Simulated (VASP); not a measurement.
Consider the following.

```
CELL_PARAMETERS angstrom
      0.00000     2.28974     2.28974
      2.28974     0.00000     2.28974
      2.28974     2.28974     0.00000
ATOMIC_POSITIONS crystal
  Ga 0.00000 0.00000 0.00000
  N  0.25000 0.25000 0.25000
```

All values below come from G0W0 on PBE orbitals, VASP's PBE PAW potentials (set 64) (plane waves; VASP). Settings: PREC = Normal, 500 eV cut-off, 4×4×4 Γ-centred mesh, Gaussian smearing of 0.010 eV, potentials Ga_d_GW N_GW_new.

The mesh is coarse and the basis finite, so the quasiparticle values are not converged.

NBANDS = 160, ENCUTGW = 200 eV, NOMEGA = 64. The PBE levels (eV) that the step starts from are:

```csv
state,KS energy,filling
"k1 (0.00, 0.00, 0.00), band 6",-7.98,2
"k1 (0.00, 0.00, 0.00), band 7",5.26,2
"k1 (0.00, 0.00, 0.00), band 8",5.26,2
"k1 (0.00, 0.00, 0.00), band 9",5.26,2
"k1 (0.00, 0.00, 0.00), band 10",6.66,0
"k1 (0.00, 0.00, 0.00), band 11",15.21,0
"k1 (0.00, 0.00, 0.00), band 12",15.21,0
"k1 (0.00, 0.00, 0.00), band 13",15.21,0
"k2 (0.25, 0.00, 0.00), band 6",-7.85,2
"k2 (0.25, 0.00, 0.00), band 7",1.47,2
"k2 (0.25, 0.00, 0.00), band 8",4.77,2
"k2 (0.25, 0.00, 0.00), band 9",4.77,2
"k2 (0.25, 0.00, 0.00), band 10",9.01,0
"k2 (0.25, 0.00, 0.00), band 11",13.74,0
"k2 (0.25, 0.00, 0.00), band 12",15.66,0
"k2 (0.25, 0.00, 0.00), band 13",15.66,0
"k5 (0.50, 0.25, 0.00), band 6",-6.51,2
"k5 (0.50, 0.25, 0.00), band 7",-0.51,2
"k5 (0.50, 0.25, 0.00), band 8",2.29,2
"k5 (0.50, 0.25, 0.00), band 9",3.46,2
"k5 (0.50, 0.25, 0.00), band 10",10.47,0
"k5 (0.50, 0.25, 0.00), band 11",12.55,0
"k5 (0.50, 0.25, 0.00), band 12",15.30,0
"k5 (0.50, 0.25, 0.00), band 13",17.04,0
```

Task: Give the quasiparticle energies and renormalisation factors Z.

Result: 
```tsv
state	QP energy (eV)	Z
k1 (0.00, 0.00, 0.00), band 6	-10.66	0.71
k1 (0.00, 0.00, 0.00), band 7	4.63	0.73
k1 (0.00, 0.00, 0.00), band 8	4.63	0.73
k1 (0.00, 0.00, 0.00), band 9	4.63	0.73
k1 (0.00, 0.00, 0.00), band 10	7.01	0.76
k1 (0.00, 0.00, 0.00), band 11	15.64	0.76
k1 (0.00, 0.00, 0.00), band 12	15.64	0.76
k1 (0.00, 0.00, 0.00), band 13	15.64	0.76
k2 (0.25, 0.00, 0.00), band 6	-10.16	0.70
k2 (0.25, 0.00, 0.00), band 7	0.64	0.72
k2 (0.25, 0.00, 0.00), band 8	4.10	0.73
k2 (0.25, 0.00, 0.00), band 9	4.10	0.73
k2 (0.25, 0.00, 0.00), band 10	9.45	0.75
k2 (0.25, 0.00, 0.00), band 11	14.22	0.74
k2 (0.25, 0.00, 0.00), band 12	16.09	0.75
k2 (0.25, 0.00, 0.00), band 13	16.09	0.75
k5 (0.50, 0.25, 0.00), band 6	-8.34	0.70
k5 (0.50, 0.25, 0.00), band 7	-1.37	0.70
k5 (0.50, 0.25, 0.00), band 8	1.46	0.72
k5 (0.50, 0.25, 0.00), band 9	2.68	0.73
k5 (0.50, 0.25, 0.00), band 10	10.74	0.76
k5 (0.50, 0.25, 0.00), band 11	13.23	0.74
k5 (0.50, 0.25, 0.00), band 12	15.68	0.74
k5 (0.50, 0.25, 0.00), band 13	17.50	0.73
```
On the mesh the gap opens from 1.40 to 2.38 eV.

The compound is GaN in the zinc blende structure, a metastable form; wurtzite is the usual one. This cell is one point of a volume scan, at 1.04 of the reference volume. The k-mesh is coarse (spacing up to 0.59 per Å, 2π included), so the numbers may not be converged in it.
